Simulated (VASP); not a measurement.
# GePbO3 (Pm-3m) in VASP: notebook

Runs on GePbO3. Level: PBEsol. Tasks: single point.

Program: VASP 6.6.1. These are calculated values, not measurements. Logs are shortened: lines on timing, memory, paths and dates and some standing lists are left out, and cuts for length are marked.

## (1) The cell of the first run

It takes space group Pm-3m (No. 221, cubic). Conventional cell: a = 3.842 Å, b = 3.842 Å, c = 3.842 Å, α = 90.00°, β = 90.00°, γ = 90.00°. Pb (site symmetry m-3m) has 12 O at 2.72 Å and 8 Ge at 3.33 Å within 3.6 Å. Ge (site symmetry m-3m) has 6 O at 1.92 Å within 2.5 Å. O (site symmetry 4/mmm) has 2 Ge at 1.92 Å within 2.5 Å.

## (2) Single point, PBEsol

INCAR reads:

```
ALGO     = Normal         # electronic algorithm
EDIFF    = 1E-7           # SCF threshold, eV
ENCUT    = 520            # plane-wave cutoff, eV
GGA      = PS             # functional
ISIF     = 2              # what is computed and relaxed
ISMEAR   = 1              # smearing method
LASPH    = True           # aspherical terms in the spheres
LCHARG   = False          # write CHGCAR
LREAL    = False          # projectors in reciprocal space
LWAVE    = False          # write WAVECAR
NBANDS   = 31             # bands
NELM     = 100            # most SCF steps
PREC     = Accurate       # precision mode
SIGMA    = 0.02           # smearing width, eV
```

KPOINTS reads:

```
k-points
0
Gamma
  6 6 6
```

POSCAR reads:

```
GePbO3
1.0
    3.8418154697      0.0000000000      0.0000000000
    0.0000000000      3.8418154697      0.0000000000
    0.0000000000      0.0000000000      3.8418154697
Pb Ge O
1 1 3
Direct
    0.0000000000      0.0000000000      0.0000000000
    0.5000000000      0.5000000000      0.5000000000
    0.5000000000      0.5000000000      0.0000000000
    0.0000000000      0.5000000000      0.5000000000
    0.5000000000      0.0000000000      0.5000000000
```

Potentials or basis: VASP PAW PBE potentials, release 64 (Pb_d, Ge_d, O).

On the command line:

```
> cat potpaw_PBE.64/Pb_d/POTCAR potpaw_PBE.64/Ge_d/POTCAR potpaw_PBE.64/O/POTCAR > POTCAR
> mpirun -np 1 vasp_std > vasp.out
```

OUTCAR:

```text
EDIFF = 1E-7
   ENCUT = 520
   GGA = PS
   ISIF = 2
   ISMEAR = 1
   LASPH = True
   LREAL = False
   NELM = 100
   PREC = Accurate

 ion  position               nearest neighbor table
   1  0.000  0.000  0.000-   3 2.72   4 2.72   5 2.72   4 2.72   5 2.72   3 2.72   4 2.72   4 2.72
                             3 2.72   5 2.72   5 2.72   3 2.72   2 3.33   2 3.33   2 3.33   2 3.33
   2  0.500  0.500  0.500-   3 1.92   4 1.92   5 1.92   3 1.92   5 1.92   4 1.92   1 3.33   1 3.33
                             1 3.33   1 3.33   1 3.33   1 3.33   1 3.33   1 3.33
   3  0.500  0.500  0.000-   2 1.92   2 1.92   1 2.72   1 2.72   1 2.72   1 2.72
   4  0.000  0.500  0.500-   2 1.92   2 1.92   1 2.72   1 2.72   1 2.72   1 2.72
   5  0.500  0.000  0.500-   2 1.92   2 1.92   1 2.72   1 2.72   1 2.72   1 2.72

  LATTYP: Found a simple cubic cell.
 ALAT       =     3.8418154697

  Lattice vectors:

 A1 = (   3.8418154697,   0.0000000000,   0.0000000000)
 A2 = (   0.0000000000,   3.8418154697,   0.0000000000)
 A3 = (   0.0000000000,   0.0000000000,   3.8418154697)

Analysis of symmetry for initial positions (statically):
=====================================================================
 Subroutine PRICEL returns:
 Original cell was already a primitive cell.

 Routine SETGRP: Setting up the symmetry group for a
 simple cubic supercell.

 Subroutine GETGRP returns: Found 48 space group operations
 (whereof 48 operations were pure point group operations)
 out of a pool of 48 trial point group operations.

The static configuration has the point symmetry O_h .

Analysis of symmetry for dynamics (positions and initial velocities):
=====================================================================
 Subroutine PRICEL returns:
 Original cell was already a primitive cell.

 Routine SETGRP: Setting up the symmetry group for a
 simple cubic supercell.

 Subroutine GETGRP returns: Found 48 space group operations
 (whereof 48 operations were pure point group operations)
 out of a pool of 48 trial point group operations.

The dynamic configuration has the point symmetry O_h .

 Subroutine INISYM returns: Found 48 space group operations
 (whereof 48 operations are pure point group operations),
 and found     1 'primitive' translations

----------------------------------------------------------------------------------------

                                     Primitive cell

  volume of cell :      56.7035

  direct lattice vectors                    reciprocal lattice vectors
     3.841815470  0.000000000  0.000000000     0.260293605  0.000000000  0.000000000
     0.000000000  3.841815470  0.000000000     0.000000000  0.260293605  0.000000000
     0.000000000  0.000000000  3.841815470     0.000000000  0.000000000  0.260293605

  length of vectors
     3.841815470  3.841815470  3.841815470     0.260293605  0.260293605  0.260293605

  position of ions in fractional coordinates (direct lattice)
     0.000000000  0.000000000  0.000000000
     0.500000000  0.500000000  0.500000000
     0.500000000  0.500000000  0.000000000
     0.000000000  0.500000000  0.500000000
     0.500000000  0.000000000  0.500000000

  ion indices of the primitive-cell ions
   primitive index   ion index
                 1           1
                 2           2
                 3           3
                 4           4
                 5           5

----------------------------------------------------------------------------------------

 KPOINTS: k-points

Automatic generation of k-mesh.
 Grid dimensions read from file:
 generate k-points for:    6    6    6

 Generating k-lattice:

  Cartesian coordinates                     Fractional coordinates (reciprocal lattice)
     0.043382268  0.000000000  0.000000000     0.166666667  0.000000000  0.000000000
     0.000000000  0.043382268  0.000000000     0.000000000  0.166666667  0.000000000
     0.000000000  0.000000000  0.043382268     0.000000000  0.000000000  0.166666667

  Length of vectors
     0.043382268  0.043382268  0.043382268

  Shift w.r.t. Gamma in fractional coordinates (k-lattice)
     0.000000000  0.000000000  0.000000000

 Subroutine IBZKPT returns following result:
 ===========================================

 Found     20 irreducible k-points:

 Following reciprocal coordinates:
            Coordinates               Weight
  0.000000  0.000000  0.000000      1.000000
  0.166667  0.000000  0.000000      6.000000
  0.333333  0.000000  0.000000      6.000000
  0.500000  0.000000  0.000000      3.000000
  0.166667  0.166667  0.000000     12.000000
  0.333333  0.166667  0.000000     24.000000
[... 12 lines left out ...]
  0.500000  0.500000  0.333333      6.000000
  0.500000  0.500000  0.500000      1.000000
   k-points           NKPTS =     20   k-points in BZ     NKDIM =     20   number of bands    NBANDS=     31
   number of dos      NEDOS =    301   number of ions     NIONS =      5
   total plane-waves  NPLWV =  27000
   dimension x,y,z NGX =    30 NGY =   30 NGZ =   30
   dimension x,y,z NGXF=    60 NGYF=   60 NGZF=   60
   ions per type =               1   1   3
   NGX,Y,Z   is equivalent  to a cutoff of  12.98, 12.98, 12.98 a.u.
   NGXF,Y,Z  is equivalent  to a cutoff of  25.96, 25.96, 25.96 a.u.
 SYSTEM =  unknown system
   PREC   = accura    normal or accurate (medium, high low for compatibility)
   ISTART =      0    job   : 0-new  1-cont  2-samecut
   ICHARG =      2    charge: 1-file 2-atom 10-const
   ISPIN  =      1    spin polarized calculation?
   LNONCOLLINEAR =      F non collinear calculations
   LSORBIT =      F    spin-orbit coupling
   LASPH  =      T    aspherical Exc in radial PAW
   ENCUT  =  520.0 eV  38.22 Ry    6.18 a.u.   7.14  7.14  7.14*2*pi/ulx,y,z
   NELM   =    100;   NELMIN=  2; NELMDL= -5     # of ELM steps
   EDIFF  = 0.1E-06   stopping-criterion for ELM
   LREAL  =      F    real-space projection
   EDIFFG = 0.1E-05   stopping-criterion for IOM
   NSW    =      0    number of steps for IOM
   IBRION =     -1    ionic relax: 0-MD 1-quasi-New 2-CG
   NFREE  =      0    steps in history (QN), initial steepest desc. (CG)
   ISIF   =      2    stress and relaxation
   ISYM   =      2    0-nonsym 1-usesym 2-fastsym
   POTIM  = 0.5000    time-step for ionic-motion
   TEBEG  =    0.0;   TEEND  =   0.0 temperature during run
   PSTRESS=    0.0 pullay stress
   NELECT =      46.0000    total number of electrons
   NUPDOWN=      -1.0000    fix difference up-down
   EMIN   =  10.00;   EMAX   =-10.00  energy-range for DOS
   EFERMI =   0.00;   METHOD = LEGACY
   ISMEAR =     1;   SIGMA  =   0.02  broadening in eV -4-tet -1-fermi 0-gaus
   EFERMI_NEDOS =   21; number of points for ismear=-14 and -15
   IALGO  =     38    algorithm
   IMIX   =      4    mixing-type and parameters
     AMIX     =   0.40;   BMIX     =  1.00
     AMIX_MAG =   1.60;   BMIX_MAG =  1.00
  volume/ion in A,a.u.               =      11.34        76.53
  Fermi-wavevector in a.u.,A,eV,Ry     =   1.526831  2.885292 31.718073  2.331213
  Thomas-Fermi vector in A             =   2.634810
   LORBIT       =      0    0 simple, 1 ext, 2 COOP (PROOUT), +10 PAW based schemes
   GGA     = PS    functional components
   LHFCALC =     F    Hartree Fock is set to
   AEXX    =    0.0000 exact exchange contribution
   IVDW    =     0    specifies the selected vdW correction
   LEPSILON=     F    determine dielectric tensor
   LRPA    =     F    only Hartree local field effects (RPA)
 non-spin polarized calculation
 Methfessel and Paxton  Order N= 1 SIGMA  =   0.02
  energy-cutoff  :      520.00
  volume of cell :       56.70
 maximum number of plane-waves:      1568
 NGX is ok and might be reduce to    30
   NGX = 15   NGY = 15   NGZ = 15

 number of electron      46.0000018 magnetization

 Free energy of the ion-electron system (eV)
  ---------------------------------------------------
  ext. energy  EPLUGINS =         0.00000000
  ---------------------------------------------------
  free energy    TOTEN  =       -31.59399293 eV

  energy without entropy =      -31.59392378  energy(sigma->0) =      -31.59396988

 E-fermi :   6.8652     XC(G=0): -12.3565

 val. band max:        6.8611480342   @ k =   0.5000   0.0000   0.0000
 cond. band min:       7.7500134117   @ k =   0.1667   0.0000   0.0000
 fundamental gap:      0.8888653775
 Fermi energy:         6.8651760638

 k-point     1 :       0.0000    0.0000    0.0000
  band No.  band energies     occupation
      1     -17.6840      2.00000
      2     -17.6840      2.00000
      3     -17.4116      2.00000
      4     -17.4116      2.00000
      5     -17.4116      2.00000
      6     -12.9438      2.00000
[... 23 lines left out ...]
     30      19.1569      0.00000
     31      19.1569      0.00000

 k-point     2 :       0.1667    0.0000    0.0000
  band No.  band energies     occupation
      1     -17.6835      2.00000
      2     -17.6620      2.00000
      3     -17.4132      2.00000
      4     -17.4132      2.00000
      5     -17.4114      2.00000
      6     -12.7869      2.00000
[... 23 lines left out ...]
     30      19.2461      0.00000
     31      19.2476      0.00000

 k-point     3 :       0.3333    0.0000    0.0000
  band No.  band energies     occupation
      1     -17.6826      2.00000
      2     -17.6180      2.00000
      3     -17.4165      2.00000
      4     -17.4165      2.00000
      5     -17.4112      2.00000
      6     -12.3492      2.00000
[... 23 lines left out ...]
     30      19.2482      0.00000
     31      19.2484      0.00000

 k-point     4 :       0.5000    0.0000    0.0000
  band No.  band energies     occupation
      1     -17.6822      2.00000
      2     -17.5960      2.00000
      3     -17.4182      2.00000
      4     -17.4182      2.00000
      5     -17.4111      2.00000
      6     -11.9420      2.00000
[... 499 lines left out ...]
     30      16.8554      0.00000
     31      22.4870      0.00000

 k-point    19 :       0.5000    0.5000    0.3333
  band No.  band energies     occupation
      1     -17.5656      2.00000
      2     -17.5397      2.00000
      3     -17.4257      2.00000
      4     -17.4236      2.00000
      5     -17.4236      2.00000
      6     -10.9324      2.00000
[... 23 lines left out ...]
     30      16.4113      0.00000
     31      23.2690      0.00000

 k-point    20 :       0.5000    0.5000    0.5000
  band No.  band energies     occupation
      1     -17.5397      2.00000
      2     -17.5397      2.00000
      3     -17.4255      2.00000
      4     -17.4255      2.00000
      5     -17.4255      2.00000
      6     -10.8836      2.00000
[... 23 lines left out ...]
     30      15.9392      0.00000
     31      23.4952      0.00000

------------------------ aborting loop because EDIFF is reached ----------------------------------------

  FORCE on cell =-STRESS in cart. coord.  units (eV):
  Direction    XX          YY          ZZ          XY          YZ          ZX
  --------------------------------------------------------------------------------------
  -------------------------------------------------------------------------------------
  Total        0.0232376      0.0232376      0.0232376      0.0000000      0.0000000     -0.0000000
  in kB        0.6565875      0.6565875      0.6565875      0.0000000      0.0000000     -0.0000000
  external PRESSURE =       0.6565875 kB  Pullay stress =       0.0000000 kB

 VOLUME and BASIS-vectors are now :
 -----------------------------------------------------------------------------
  energy-cutoff  :      520.00
  volume of cell :       56.70
      direct lattice vectors                 reciprocal lattice vectors
     3.841815470  0.000000000  0.000000000     0.260293605  0.000000000  0.000000000
     0.000000000  3.841815470  0.000000000     0.000000000  0.260293605  0.000000000
     0.000000000  0.000000000  3.841815470     0.000000000  0.000000000  0.260293605

 POSITION                                       TOTAL-FORCE (eV/Angst)
 -----------------------------------------------------------------------------------
      0.00000      0.00000      0.00000         0.000000      0.000000      0.000000
      1.92091      1.92091      1.92091         0.000000      0.000000      0.000000
      1.92091      1.92091      0.00000         0.000000      0.000000      0.000000
      0.00000      1.92091      1.92091         0.000000      0.000000      0.000000
      1.92091      0.00000      1.92091         0.000000      0.000000      0.000000
 -----------------------------------------------------------------------------------
    total drift:                                0.000000      0.000000     -0.000000

  FREE ENERGIE OF THE ION-ELECTRON SYSTEM (eV)
  ---------------------------------------------------
  free  energy   TOTEN  =       -31.5939929254 eV

  energy  without entropy=      -31.5939237849  energy(sigma->0) =      -31.59396988
```

Run time: 29 s. Hardware: 1 thread of Intel Xeon 6975P-C, shared host; peak memory 0.19 GiB.

Results:

```
Free energy            : -31.5940 eV
Pressure               : 0.1 GPa
Band gap on the k mesh : zero (bands 23 and 24 overlap by 0.38 eV)
```

Levels at points of the mesh, in eV from the Fermi level:
```csv
k point,band 19,band 20,band 21,band 22,band 23,band 24,band 25,band 26,band 27,band 28
"(0.00, 0.00, 0.00)",-1.80,-1.80,-1.63,-1.63,-1.63,-0.39,8.34,8.34,8.34,10.31
"(0.50, 0.00, 0.00)",-2.73,-1.85,-1.35,-1.35,0.00,3.13,4.16,6.86,6.86,9.74
"(0.50, 0.50, 0.00)",-2.06,-2.06,-2.00,-0.48,-0.30,5.40,5.60,5.60,6.74,8.45
"(0.50, 0.50, 0.50)",-1.98,-1.98,-0.36,-0.36,-0.36,6.75,6.75,6.75,7.34,7.34
```

Caveat: the PAW data sets were made with another functional, which shifts forces and pressure a little; spin-orbit coupling is left out, which moves the levels of the heavy elements.

## (3) Single point, PBEsol

INCAR reads:

```
SYSTEM = GePbO3
PREC = Accurate ; ENCUT = 520
EDIFF = 1E-6 ; ISMEAR = 1
SIGMA = 0.02 ; LREAL = .False.
LASPH = .True. ; NELM = 60
ALGO = Normal ; ISIF = 2
LWAVE = .False. ; LCHARG = .False.
GGA = PS ; NBANDS = 31
```

KPOINTS reads:

```
Automatic mesh
0
Gamma
  6 6 6
  0 0 0
```

POSCAR is that of step 2.

Potentials or basis: VASP PAW PBE potentials, release 64 (Pb_d, Ge_d, O).

On the command line:

```
> cat potpaw_PBE.64/Pb_d/POTCAR potpaw_PBE.64/Ge_d/POTCAR potpaw_PBE.64/O/POTCAR > POTCAR
> mpirun -np 1 vasp_std > vasp.out
```

Run time: 29 s. Hardware: 1 thread of Intel Xeon 6975P-C, shared host; peak memory 0.19 GiB.

The run converged. Its results:

| Quantity | Value |
| --- | --- |
| Free energy | -31.5940 eV |
| Pressure | 0.1 GPa |
| Band gap on the k mesh | zero (bands 23 and 24 overlap by 0.38 eV) |

Levels at points of the mesh, in eV from the Fermi level:
```
           k point  band 20  band 21  band 22  band 23  band 24  band 25  band 26  band 27
(0.00, 0.00, 0.00)    -1.80    -1.63    -1.63    -1.63    -0.39     8.34     8.34     8.34
(0.50, 0.00, 0.00)    -1.85    -1.35    -1.35     0.00     3.13     4.16     6.86     6.86
(0.50, 0.50, 0.00)    -2.06    -2.00    -0.48    -0.30     5.40     5.60     5.60     6.74
(0.50, 0.50, 0.50)    -1.98    -0.36    -0.36    -0.36     6.75     6.75     6.75     7.34
```

Caveat: the PAW data sets were made with another functional, which shifts forces and pressure a little; spin-orbit coupling is left out, which moves the levels of the heavy elements.
